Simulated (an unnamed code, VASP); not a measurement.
# ZrS2: VASP beside the unnamed code, part 2 of 2

Aim: how closely do two programs agree when they are given the same cell, functional and k mesh? The cell is taken from a series of runs on this material, whose earlier steps may have relaxed, scaled, displaced or heated it; both programs get it as it stands.

VASP 6.6.1 and the unnamed code.

So far: Starting point; VASP: single point, LDA, pair 1.

### Step 3. The unnamed code: single point, LDA, pair 1

Level of this step: the unnamed code beside VASP: Kohn-Sham DFT, plane waves, LDA (unnamed code).

The unnamed code runs on its default PAW (the set named soft_2) files.

The same cell, functional (in two slightly different forms), mesh and smearing now go to the unnamed code, which takes its cutoff from its data sets.

File input.yaml:

```yaml
crystal:
  lattice:
    - [9.6834, 0.0, 0.0]
    - [-4.8417, 8.38607, 0.0]
    - [0.0, 0.0, 27.09]
  atoms:
    - { symbol: Zr, position: [0.85716, 0.28552, 0.72456] }
    - { symbol: S, position: [0.61869, 0.09451, 0.77793] }
    - { symbol: S, position: [0.66657, 0.33306, 0.67159] }
    - { symbol: Zr, position: [0.7144, 0.57168, 0.72444] }
    - { symbol: S, position: [0.47586, 0.38121, 0.77783] }
    - { symbol: S, position: [0.5248, 0.61978, 0.6708] }
    - { symbol: Zr, position: [0.4281, 0.14257, 0.72459] }
    - { symbol: S, position: [0.18989, 0.95196, 0.77764] }
    - { symbol: S, position: [0.23866, 0.1909, 0.67074] }
    - { symbol: Zr, position: [0.5712, 0.85704, 0.72427] }
    - { symbol: S, position: [0.3329, 0.6664, 0.77759] }
    - { symbol: S, position: [0.38054, 0.9053, 0.67078] }
    - { symbol: Zr, position: [0.28581, 0.42866, 0.72415] }
    - { symbol: S, position: [0.04784, 0.23761, 0.77766] }
    - { symbol: S, position: [0.09478, 0.47491, 0.67077] }
    - { symbol: Zr, position: [0.99995, 9.0e-05, 0.7239] }
    - { symbol: S, position: [0.76222, 0.80991, 0.77768] }
    - { symbol: S, position: [0.80881, 0.04726, 0.67081] }
    - { symbol: Zr, position: [0.14279, 0.71407, 0.72395] }
    - { symbol: S, position: [0.90536, 0.52417, 0.77779] }
    - { symbol: S, position: [0.95233, 0.76143, 0.67069] }
kpoints:
  mp_grid: { grid: [3, 3, 1] }
hamiltonian:
  xc: lda
scf:
  occupations: { method: gaussian, width: 0.05 }
output:
  forces: true
```

Launch:

```sh
> dft run input.yaml --threads 16 --pin off --max-ram 31232MiB --backend cpu --events-out ev --progress --plain --runs-dir out
```

Numbers of over 12 decimals in the logs are rounded to 6 here.

What it wrote:

```text
Engine: dft, x86_64-unknown-linux-gnu
Pseudopotentials: kind: paw
Pseudopotential: Zr, paw, valence charge 12, recommended cutoff 420 eV (normal), Zr.paw
Pseudopotential: S, paw, valence charge 6, recommended cutoff 420 eV (normal), S.paw
Functional definition: SPW92
  exchange = slater_x
  correlation = pw_c
Crystal: 21 atoms, lattice volume = 2199.862 Å³
Basis set: ecut = 420 eV, 42859 PW (Γ)
Bands: 105, of which v1, the nominal top of the filled ones, is band 84 counted from 1 (83 counted from 0)
Symmetry: 1 space group operations
Space group: P1 (ITA 1), of the structure as read, at distance tolerance 1.3e-4 Å
k-points: 5 of 9 (time reversal used)
Non-local potential: Zr, projectors of the file, l = 0: 3, l = 1: 2, l = 2: 2, l = 3: 2
Non-local potential: S, projectors of the file, l = 0: 2, l = 1: 2, l = 2: 2
PAW form: soft (Blöchl's): semilocal exchange-correlation on the pseudo side does not see the compensation charge
PAW frozen core: Zr, regenerated for the run's functional, and the local potential with it (the file was generated under x = pbe(κ = 0.804, μ = 0.219515), c = pbe(β = 0.066725))
PAW frozen core: S, regenerated for the run's functional, and the local potential with it (the file was generated under x = pbe(κ = 0.804, μ = 0.219515), c = pbe(β = 0.066725))
PAW one-centre angular grid: Zr, 590 points (default); XC on 64 Gauss nodes
PAW one-centre angular grid: S, 110 points (default); XC on 64 Gauss nodes
Initial density: superposition of atomic densities (neutral atoms: chi_scale 0, normalization atom), corrected by the library's trained network
Initial wavefunctions: pseudopotential atomic-orbital guess
Functional: x = slater, c = lda
SCF iter   1: F=—  HF=-40747.769077 eV  |F-HF|=—  |Δ(HF+E_count)|=         —  Δρ=3.16e-3  dr2=3.35e-1  ethr=1.77e-3  ⟨swp⟩=7.2  Hψ=2385  notcnv=0
preconditioner: auto → Resta (q_TF=auto, 1.777 Å⁻¹)  ε∞=2.4  [insulator: Δε(μ)=1.057 eV  Ē_g=7.023 eV  σ=0.050 eV  W_gap=1.00  n_scr=212 (ndim 8)  ℏωp=8.4 eV  f_vac=0.753  D(μ)=0.00/eV (n_scr^D=0)  ε∞_Penn≈2.4  vacuum switching on, ρ_ref=3.6e-3 e/Å³]
SCF iter   2: F=—  HF=-40747.720389 eV  |F-HF|=—  |Δ(HF+E_count)|=   4.87e-2  Δρ=1.58e-3  dr2=8.58e-2  ethr=2.00e-4  ⟨swp⟩=2.8  Hψ=883  notcnv=0  defer=67
SCF iter   3: F=—  HF=-40747.706041 eV  |F-HF|=—  |Δ(HF+E_count)|=   1.43e-2  Δρ=8.84e-4  dr2=1.09e-2  ethr=5.11e-5  ⟨swp⟩=2.0  Hψ=700  notcnv=0  defer=27
automatic band count: iteration 3 solves 97 bands in place of 105: the levels show a gap, and the empty bands left out lie too high to hold charge; the band table lists the bands solved (type scf.n_extra_bands for more)
SCF iter   4: F=—  HF=-40747.706620 eV  |F-HF|=—  |Δ(HF+E_count)|=   5.80e-4  Δρ=1.37e-4  dr2=4.87e-4  ethr=6.48e-6  ⟨swp⟩=2.0  Hψ=736  notcnv=0  defer=27
SCF iter   5: F=—  HF=-40747.706800 eV  |F-HF|=—  |Δ(HF+E_count)|=   1.80e-4  Δρ=3.01e-5  dr2=4.47e-5  ethr=2.90e-7  ⟨swp⟩=2.0  Hψ=653  notcnv=0  defer=27
SCF iter   6: F=—  HF=-40747.706945 eV  |F-HF|=—  |Δ(HF+E_count)|=   1.45e-4  Δρ=3.34e-5  dr2=1.69e-4  ethr=2.66e-8  ⟨swp⟩=2.8  Hψ=856  notcnv=0  defer=27
SCF iter   7: F=—  HF=-40747.706926 eV  |F-HF|=—  |Δ(HF+E_count)|=   1.93e-5  Δρ=1.04e-5  dr2=2.67e-6  ethr=2.66e-8  ⟨swp⟩=2.2  Hψ=664  notcnv=0  defer=27
SCF iter   8: F=—  HF=-40747.706925 eV  |F-HF|=—  |Δ(HF+E_count)|=   7.59e-7  Δρ=3.67e-6  dr2=5.27e-7  ethr=1.59e-9  ⟨swp⟩=2.4  Hψ=957  notcnv=0  defer=27
SCF iter   9: F=—  HF=-40747.706925 eV  |F-HF|=—  |Δ(HF+E_count)|=   6.01e-8  Δρ=1.25e-6  dr2=1.55e-7  ethr=3.14e-10  ⟨swp⟩=2.2  Hψ=838  notcnv=0  defer=27
SCF iter  10: F=-40747.706925 eV  HF=-40747.706925 eV  |F-HF|=4.11e-9  |Δ(HF+E_count)|=   1.55e-8  Δρ=3.94e-7  dr2=7.64e-9  ethr=5.95e-11  ⟨swp⟩=4.0  Hψ=1555  notcnv=0
SCF 1 converged in 10 iterations: F = -40747.706925 eV  dr2 = 7.64e-9
  greatest PAW one-centre occupation: 0.997 electrons in one spin orbital (limit 2), on the Zr atom at site 6 (counted from 0), in its partial waves of l = 0
SCF converged after 10 iterations
Free energy (F): -40747.706925 eV
Harris-Foulkes:  -40747.706925 eV  (|F-HF|=4.11e-9)
Internal energy: -40747.706925 eV  (E = F + TS)
E sigma→0 (E₀):  -40747.706925 eV
Fermi energy:    -3.125085 eV
--- Per-component energies (eV) ---
  E_band       = -2936.146806
  E_kinetic    = 3828.856551
  E_local      = -109842.056139  (includes V_loc(G=0)·N_el)
  E_nonlocal   = 985.681322
  E_hartree    = 52655.078838
  E_xc         = -2472.215683
  E_vxc        = -2563.824402  (∫ρ·V_xc dr)
  E_paw        = -27902.207711  (= ΣΔE_a)
  E_vpaw       = -654.964628  (= ΣTr[D̂ρ^β])
  E_aug_tail   = 0.000177  (compensation charges beyond the density's cutoff)
  E_ewald      = 41994.418147
  E_core_change = 4.737572  (= ΣΔE_core)
  E_smearing   = -0.000000  (= −TS)
  E_closure    = 0.000000  (closes the sum)
  Σ components = -40747.706925   (vs F -40747.706925, Δ=0.00e0)
--- Forces (eV/Å), atoms counted from 1 ---
  atom   1  Zr    -0.00775355    -0.00526592     0.02192428
  atom   2  S      0.00124328     0.01057424    -0.37784995
  atom   3  S      0.00051605     0.00411042     0.27089647
  atom   4  Zr     0.00349842    -0.00827120     0.02538719
  atom   5  S      0.00560912     0.00045698    -0.37252080
  atom   6  S     -0.02334666    -0.03501413     0.37363914
  atom   7  Zr     0.00379213     0.00756560     0.02139237
  atom   8  S     -0.00662196    -0.01176612    -0.37251310
  atom   9  S     -0.00231524    -0.02069273     0.37097849
  atom  10  Zr    -0.00276547    -0.00049932     0.00968681
  atom  11  S      0.00529766     0.00467327    -0.37282703
  atom  12  S      0.03543664    -0.01247385     0.37504534
  atom  13  Zr     0.00853705     0.00206673     0.00801443
  atom  14  S      0.00338764     0.00504737    -0.36670388
  atom  15  S     -0.01779673     0.03269143     0.36881142
  atom  16  Zr     0.00687936    -0.00733979     0.01311556
  atom  17  S     -0.00249389     0.00530920    -0.37088119
  atom  18  S      0.01228184     0.02433221     0.36456949
  atom  19  Zr    -0.00021120     0.00205543     0.02000126
  atom  20  S     -0.00222506    -0.00367077    -0.37591831
  atom  21  S     -0.02094093     0.00610497     0.36564517
  max |Σ_I F_I| component: 1.07e-4 eV/Å
```

Run time: 13 s. Hardware: 16 threads of AMD EPYC 7R43 (Zen 3), shared host; peak memory 4.8 GiB.

The column dr2 measures how far the density is from self-consistency, as an energy; F and HF (Harris–Foulkes) agree once it is small.

### Step 4. Side by side

Known differences besides the potentials themselves: the cutoff is 420 eV in the unnamed code and 400 eV in VASP; VASP's log shows a relativistic correction to its local exchange, the unnamed code's none. Total energies have different zeros and are not compared.

The two programs side by side:

| quantity | unnamed code | VASP | difference |
| --- | --- | --- | --- |
| gap on the k mesh (eV) | 1.150 | 1.145 | +0.005 |

Forces on 10 of the 21 atoms, those with the largest forces and the largest differences (eV/Å; atoms numbered as in POSCAR):

| atom | unnamed code x, y, z | VASP x, y, z |
| --- | --- | --- |
| S8 | 0.001, 0.011, -0.378 | 0.001, 0.010, -0.368 |
| S9 | 0.001, 0.004, 0.271 | 0.001, 0.004, 0.261 |
| S10 | 0.006, 0.000, -0.373 | 0.006, 0.001, -0.362 |
| S11 | -0.023, -0.035, 0.374 | -0.023, -0.035, 0.364 |
| S12 | -0.007, -0.012, -0.373 | -0.007, -0.012, -0.362 |
| S14 | 0.005, 0.005, -0.373 | 0.005, 0.005, -0.363 |
| S15 | 0.035, -0.012, 0.375 | 0.036, -0.012, 0.365 |
| S16 | 0.003, 0.005, -0.367 | 0.004, 0.005, -0.357 |
| S18 | -0.002, 0.005, -0.371 | -0.002, 0.006, -0.361 |
| S20 | -0.002, -0.004, -0.376 | -0.002, -0.004, -0.366 |

The forces differ by 4.7 meV/Å r.m.s., which is 2.8 % of the r.m.s. force of 0.168 eV/Å (both taken over all components). A gap on the mesh is an upper bound, since the band edges may lie between its points. Where the cell holds vacuum, a pressure given here is an average over it and none of the material.

### Step 5. The unnamed code: single point, LDA, pair 2

A single point takes one fixed geometry, so differences don't come from the geometry; what else differs is listed under the comparison. This pair takes another cell of the material, with 42 atoms against 21 for the pair before.

The cell is taken from a series of runs on this material, whose earlier steps may have relaxed, scaled, displaced or heated it; both programs get it as it stands.

File input.yaml:

```yaml
crystal:
  lattice:
    - [9.6834, 0.0, 0.0]
    - [-4.8417, 8.38607, 0.0]
    - [0.0, 0.0, 27.09]
  atoms:
    - { symbol: Zr, position: [0.9996, 0.99975, 0.27611] }
    - { symbol: S, position: [0.19008, 0.23806, 0.32941] }
    - { symbol: S, position: [0.23775, 0.04769, 0.2225] }
    - { symbol: Zr, position: [0.14263, 0.42857, 0.27599] }
    - { symbol: S, position: [0.33288, 0.66663, 0.32932] }
    - { symbol: S, position: [0.38055, 0.47599, 0.22248] }
    - { symbol: Zr, position: [0.28537, 0.85697, 0.27584] }
    - { symbol: S, position: [0.47574, 0.09509, 0.32934] }
    - { symbol: S, position: [0.52361, 0.90486, 0.22244] }
    - { symbol: Zr, position: [0.42819, 0.28544, 0.27608] }
    - { symbol: S, position: [0.61862, 0.52397, 0.32937] }
    - { symbol: S, position: [0.66611, 0.33297, 0.22249] }
    - { symbol: Zr, position: [0.57096, 0.71402, 0.2759] }
    - { symbol: S, position: [0.76131, 0.95211, 0.32935] }
    - { symbol: S, position: [0.80922, 0.76171, 0.2225] }
    - { symbol: Zr, position: [0.71417, 0.14287, 0.27602] }
    - { symbol: S, position: [0.90438, 0.38096, 0.32939] }
    - { symbol: S, position: [0.95215, 0.19038, 0.22254] }
    - { symbol: Zr, position: [0.85668, 0.57116, 0.276] }
    - { symbol: S, position: [0.04735, 0.80921, 0.32933] }
    - { symbol: S, position: [0.09483, 0.61893, 0.22239] }
    - { symbol: Zr, position: [0.19045, 0.23797, 0.49777] }
    - { symbol: S, position: [0.38046, 0.47554, 0.55123] }
    - { symbol: S, position: [0.42807, 0.28555, 0.44434] }
    - { symbol: Zr, position: [0.33341, 0.66653, 0.49806] }
    - { symbol: S, position: [0.52441, 0.90508, 0.55123] }
    - { symbol: S, position: [0.57107, 0.71431, 0.4444] }
    - { symbol: Zr, position: [0.47593, 0.0947, 0.49754] }
    - { symbol: S, position: [0.66648, 0.33336, 0.55049] }
    - { symbol: S, position: [0.71444, 0.14258, 0.44423] }
    - { symbol: Zr, position: [0.61899, 0.52387, 0.49756] }
    - { symbol: S, position: [0.80825, 0.7617, 0.55126] }
    - { symbol: S, position: [0.85761, 0.57227, 0.44436] }
    - { symbol: Zr, position: [0.76209, 0.95254, 0.4977] }
    - { symbol: S, position: [0.95294, 0.19148, 0.55117] }
    - { symbol: S, position: [9.0e-05, 0.99975, 0.44452] }
    - { symbol: Zr, position: [0.90504, 0.38108, 0.4975] }
    - { symbol: S, position: [0.09485, 0.61903, 0.55127] }
    - { symbol: S, position: [0.1433, 0.4289, 0.44433] }
    - { symbol: Zr, position: [0.04754, 0.80944, 0.49811] }
    - { symbol: S, position: [0.2386, 0.04724, 0.55129] }
    - { symbol: S, position: [0.28537, 0.85672, 0.44449] }
kpoints:
  mp_grid: { grid: [3, 3, 1] }
hamiltonian:
  xc: lda
scf:
  occupations: { method: gaussian, width: 0.05 }
output:
  forces: true
```

What it wrote:

```text
[...]
Crystal: 42 atoms, lattice volume = 2199.862 Å³
Basis set: ecut = 420 eV, 42859 PW (Γ)
Bands: 210, of which v1, the nominal top of the filled ones, is band 168 counted from 1 (167 counted from 0)
Symmetry: 1 space group operations
[...]
k-points: 5 of 9 (time reversal used)
[...]
atom   5  S      0.00464124     0.00218928    -0.28815003
  atom   6  S     -0.00208978    -0.00195012     0.38313481
  atom   7  Zr     0.00103434     0.00311573    -0.03979885
  atom   8  S      0.00489338    -0.00540916    -0.28362887
[...]
atom  39  S      0.00461038    -0.00126411     0.29158711
  atom  40  Zr    -0.00942962     0.00750174     0.01583730
  atom  41  S     -0.02464993     0.02626937    -0.37439586
  atom  42  S     -0.00512528    -0.01217793     0.28068531
  max |Σ_I F_I| component: 7.08e-3 eV/Å
[key lines of the parts left out:]
SCF converged after 10 iterations
Free energy (F): -81496.141951 eV
Fermi energy:    -0.292336 eV
```

Elapsed: 24 s, on 16 threads of AMD EPYC 7R43 (Zen 3), shared host; peak memory 8.8 GiB.

### Step 6. VASP: single point, LDA, pair 2

The same cell, functional (in two slightly different forms), mesh and smearing now go to VASP, with its own data sets.

File INCAR:

```
SYSTEM = ZrS2
PREC = Accurate
ENCUT = 400
EDIFF = 1E-06
NELM = 120
ISMEAR = 0
SIGMA = 0.05
LREAL = Auto
ALGO = Normal
GGA = PW92
NBANDS = 200
LASPH = .TRUE.
LORBIT = 11
LWAVE = .FALSE.
LCHARG = .FALSE.
ISIF = 2
GGA_COMPAT = .FALSE.
EFERMI = MIDGAP
KPAR = 4
```

File POSCAR:

```
ZrS2
1.0
    9.6834000000      0.0000000000      0.0000000000
   -4.8417000000      8.3860700000      0.0000000000
    0.0000000000      0.0000000000     27.0900000000
Zr S
14 28
Direct
    0.9996000000      0.9997500000      0.2761100000
    0.1426300000      0.4285700000      0.2759900000
    0.2853700000      0.8569700000      0.2758400000
    0.4281900000      0.2854400000      0.2760800000
    0.5709600000      0.7140200000      0.2759000000
    0.7141700000      0.1428700000      0.2760200000
    0.8566800000      0.5711600000      0.2760000000
    0.1904500000      0.2379700000      0.4977700000
    0.3334100000      0.6665300000      0.4980600000
    0.4759300000      0.0947000000      0.4975400000
    0.6189900000      0.5238700000      0.4975600000
    0.7620900000      0.9525400000      0.4977000000
    0.9050400000      0.3810800000      0.4975000000
    0.0475400000      0.8094400000      0.4981100000
    0.1900800000      0.2380600000      0.3294100000
    0.2377500000      0.0476900000      0.2225000000
    0.3328800000      0.6666300000      0.3293200000
    0.3805500000      0.4759900000      0.2224800000
    0.4757400000      0.0950900000      0.3293400000
    0.5236100000      0.9048600000      0.2224400000
    0.6186200000      0.5239700000      0.3293700000
    0.6661100000      0.3329700000      0.2224900000
    0.7613100000      0.9521100000      0.3293500000
    0.8092200000      0.7617100000      0.2225000000
    0.9043800000      0.3809600000      0.3293900000
    0.9521500000      0.1903800000      0.2225400000
    0.0473500000      0.8092100000      0.3293300000
    0.0948300000      0.6189300000      0.2223900000
    0.3804600000      0.4755400000      0.5512300000
    0.4280700000      0.2855500000      0.4443400000
    0.5244100000      0.9050800000      0.5512300000
    0.5710700000      0.7143100000      0.4444000000
    0.6664800000      0.3333600000      0.5504900000
    0.7144400000      0.1425800000      0.4442300000
    0.8082500000      0.7617000000      0.5512600000
    0.8576100000      0.5722700000      0.4443600000
    0.9529400000      0.1914800000      0.5511700000
    0.0000900000      0.9997500000      0.4445200000
    0.0948500000      0.6190300000      0.5512700000
    0.1433000000      0.4289000000      0.4443300000
    0.2386000000      0.0472400000      0.5512900000
    0.2853700000      0.8567200000      0.4444900000
```

File KPOINTS:

```
Automatic mesh
0
Gamma
3 3 1
0 0 0
```

Potentials, in the order of the species: Zr_sv and S (LDA family, release 64).

Launch:

```sh
> mpirun -np 8 vasp_std
```

What it wrote:

```text
[banner, memory and clock lines left out]
running    8 mpi-ranks, on    1 nodes
[...]
[... a notice as in an earlier step ...]

 [... a notice as in an earlier step ...]

 LDA part: xc-table for (Slater(with rela. corr.)+PW92), standard interpolation
 POSCAR, INCAR and KPOINTS ok, starting setup
[...]
entering main loop
       N       E                     dE             d eps       ncg     rms          rms(c)
DAV:   1     0.280042720468E+04    0.28004E+04   -0.13391E+05  2368   0.114E+03
DAV:   2     0.149547053279E+02   -0.27855E+04   -0.27167E+04  2536   0.322E+02
DAV:   3    -0.318663887138E+03   -0.33362E+03   -0.32995E+03  2424   0.983E+01
DAV:   4    -0.351722998861E+03   -0.33059E+02   -0.32963E+02  3600   0.293E+01
[...]
DAV:  26    -0.325758477530E+03   -0.21967E-05    0.51014E-09  1232   0.248E-04    0.376E-04
DAV:  27    -0.325758479519E+03   -0.19887E-05    0.14512E-09  1192   0.225E-04    0.243E-04
DAV:  28    -0.325758480328E+03   -0.80866E-06    0.11861E-08  1208   0.163E-04
   1 F= -.32575848E+03 E0= -.32575848E+03  d E =-.656830E-45
```

OUTCAR, selected parts (step 6):

```text
  Total      -22.6993124    -22.6372546    -15.7448985     -0.0253012     -0.0169349      0.1234965
  in kB      -16.5320962    -16.4868990    -11.4671393     -0.0184271     -0.0123338      0.0899435
  external PRESSURE =     -14.8287115 kB  Pullay stress =       0.0000000 kB

 POSITION                                       TOTAL-FORCE (eV/Angst)
 -----------------------------------------------------------------------------------
      4.83904      8.38397      7.47982        -0.000515      0.002402     -0.047163
     -0.69386      3.59402      7.47657        -0.002855     -0.002910     -0.045176
     -1.38584      7.18661      7.47251         0.000668      0.003604     -0.040274
      2.76432      2.39372      7.47901         0.000311      0.003458     -0.045217
      2.07176      5.98782      7.47413        -0.001307      0.008167     -0.043102
      6.22386      1.19812      7.47738        -0.008085     -0.007410     -0.045236
      5.53019      4.78979      7.47684        -0.001975      0.004992     -0.050489
      0.69202      1.99563     13.48459        -0.002476     -0.004759      0.026873
      0.00140      5.58957     13.49245        -0.002196      0.008331      0.014998
      4.15011      0.79416     13.47836         0.003107      0.008111      0.015417
      3.45751      4.39321     13.47890        -0.004952     -0.001452      0.015946
      2.76771      7.98807     13.48269         0.000544      0.001541      0.031516
      6.91879      3.19576     13.47728        -0.007359     -0.004252      0.012605
     -3.45872      6.78802     13.49380        -0.009350      0.007995      0.016284
[...]
-----------------------------------------------------------------------------------
    total drift:                               -0.000947      0.000899     -0.004549

  FREE ENERGIE OF THE ION-ELECTRON SYSTEM (eV)
  ---------------------------------------------------
  free  energy   TOTEN  =      -325.7584803278 eV

  energy  without entropy=     -325.7584803278  energy(sigma->0) =     -325.75848033

[... 1 part as in an earlier step ...]

[... 2 further parts left out ...]
[key lines of the parts left out:]
E-fermi :  -1.3107
```

### Step 7. Differences

What differs besides the data sets and the points named for the pairs above, as far as they apply: the cutoff is 420 eV in the unnamed code and 400 eV in VASP (PREC = Accurate, projectors in real space). Total energies have different zeros and are not compared.

Compared:

| quantity | unnamed code | VASP | difference |
| --- | --- | --- | --- |
| gap on the k mesh (eV) | 1.006 | 1.001 | +0.005 |

Forces on 10 of the 42 atoms, those with the largest forces and the largest differences (eV/Å; atoms numbered as in POSCAR):

| atom | unnamed code x, y, z | VASP x, y, z |
| --- | --- | --- |
| S16 | -0.006, -0.003, 0.384 | -0.006, -0.003, 0.373 |
| S18 | -0.002, -0.002, 0.383 | -0.002, -0.002, 0.373 |
| S20 | 0.000, -0.004, 0.385 | 0.000, -0.003, 0.375 |
| S22 | 0.001, 0.011, 0.389 | 0.001, 0.011, 0.379 |
| S24 | -0.002, 0.006, 0.383 | -0.002, 0.006, 0.373 |
| S26 | -0.002, -0.003, 0.383 | -0.002, -0.003, 0.373 |
| S28 | -0.002, -0.006, 0.395 | -0.003, -0.007, 0.385 |
| S29 | 0.018, 0.026, -0.363 | 0.018, 0.026, -0.351 |
| S31 | -0.024, -0.004, -0.370 | -0.024, -0.004, -0.358 |
| S33 | 0.015, -0.003, -0.275 | 0.015, -0.003, -0.263 |

The forces differ by 5.0 meV/Å r.m.s., which is 3.3 % of the r.m.s. force of 0.152 eV/Å (both taken over all components). A gap on the mesh is an upper bound, since the band edges may lie between its points. Where the cell holds vacuum, a pressure given here is an average over it and none of the material.

### Step 8. Outcome

```yaml
r_m_s_force_difference_single_point_lda_pair_1: 4.7 meV/Å
r_m_s_force_difference_single_point_lda_pair_2: 5.0 meV/Å
```

What this shows: The r.m.s. force difference is 5.0 meV/Å (single point, LDA, pair 2), within the 12 meV/Å picked in this series as the mark of a large difference. How closely two codes agree says nothing of how well the functional describes the real material.

[Lines on the potential files, build, host, timing and source positions are cut from VASP's logs without a mark.]

[Logs are printed without paths, hosts, clocks, repeated set-up lines and the standing remarks that a program may print on its own settings, such as how far it seeks lower states.]

[Hosts, paths, dates, database ids (printed as entryN), source tags and the programs' standing remarks are cut or masked in the printed files.]

[VASP runs that did not converge can be left out without a line of their own.]
